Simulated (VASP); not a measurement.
OSZICAR of a VASP run on BaF2 (fluorite):

**OSZICAR**
```
       N       E                     dE             d eps       ncg     rms          rms(c)
DAV:   1     0.165030993604E+03    0.16503E+03   -0.13213E+04   512   0.139E+03
DAV:   2    -0.125642038875E+02   -0.17760E+03   -0.17514E+03   664   0.293E+02
DAV:   3    -0.191006936760E+02   -0.65365E+01   -0.65292E+01   736   0.674E+01
DAV:   4    -0.191928277876E+02   -0.92134E-01   -0.92127E-01   624   0.659E+00
DAV:   5    -0.191961695852E+02   -0.33418E-02   -0.33418E-02   760   0.883E-01    0.863E+00
DAV:   6    -0.172991204180E+02    0.18970E+01   -0.10501E+01   512   0.256E+01    0.421E+00
DAV:   7    -0.172906952410E+02    0.84252E-02   -0.39136E-01   640   0.571E+00    0.212E+00
DAV:   8    -0.173058055107E+02   -0.15110E-01   -0.60592E-02   624   0.295E+00    0.291E-01
DAV:   9    -0.173153952860E+02   -0.95898E-02   -0.16912E-02   616   0.917E-01    0.149E-01
DAV:  10    -0.173186856987E+02   -0.32904E-02   -0.54009E-03   536   0.506E-01    0.476E-02
DAV:  11    -0.173186679883E+02    0.17710E-04   -0.46113E-04   696   0.167E-01    0.219E-02
DAV:  12    -0.173187060792E+02   -0.38091E-04   -0.10687E-04   512   0.747E-02    0.292E-03
DAV:  13    -0.173187064894E+02   -0.41023E-06   -0.18888E-06   656   0.103E-02
   1 F= -.17318706E+02 E0= -.17318706E+02  d E =-.173187E+02
```

**Question.** Which electronic solver shows in the log?

**Answer.** It is blocked Davidson (ALGO = Normal, or the opening steps of other solvers). The INCAR had ALGO = Normal.

**Question.** Can the final energy be trusted as converged?

**Answer.** The calculation finished and met its thresholds. It stopped with EDIFF = 1E-6, NELM = 100, NSW = 60 and EDIFFG = -0.02 after 1 ionic step (PW91 GGA, plane waves, VASP's PBE PAW potentials (set 64)).

The compound is BaF2 in the fluorite structure. It was relaxed first. The start is the result of an earlier pass.
